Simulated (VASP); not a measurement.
Runs of VASP 6.6.1 on TePtSe. The cell holds a slab with vacuum, 3 atoms: a = 3.847 Å, b = 3.847 Å, c = 32.000 Å, α = 90.00°, β = 90.00°, γ = 120.00°. The cell was built by a generator and needn't be a form met in nature.

| cell | k mesh | smearing | gap on the mesh (eV) | largest force (eV/Å) |
| --- | --- | --- | --- | --- |
| P3m1, 136.7 Å³/atom | 9 × 9 × 1 | gaussian 0.02 eV | 0.96 | 0.03 |
| P3m1, 120.61 Å³/atom | 6 × 6 × 1 | gaussian 0.1 eV | (a) | 1.21 |
| the clean substrate in the cell of the map | 9 × 9 × 1 | gaussian 0.05 eV | 0.96 | 0.03 |
| P3m1, 136.85 Å³/atom | 9 × 9 × 1 | gaussian 0.02 eV | 0.97 | 0.01 |

Alike in all rows: task single point; level PBE+D3(BJ); potentials or basis VASP PAW PBE potentials, release 64 (Pt, Se, Te); no spin polarisation; cutoff (eV) 520.

Q: Estimate the missing entries.

A: (a) 0.36.

Caveats: spin-orbit coupling is left out, which moves the levels of the heavy elements.

A k mesh can miss the band edges, and the runs leave out spin-orbit coupling on Pt, Se, Te.

Timing: 4 timed runs behind this (PBE+D3(BJ) single point; inputs of 3 atoms) took 62 s to 1.8 min of wall time each, on one MPI rank of AMD EPYC 9R14 (Zen 4). Launch command: `mpirun -np 1 vasp_std > vasp.out`. The hosts were shared with other jobs, which can slow a run.
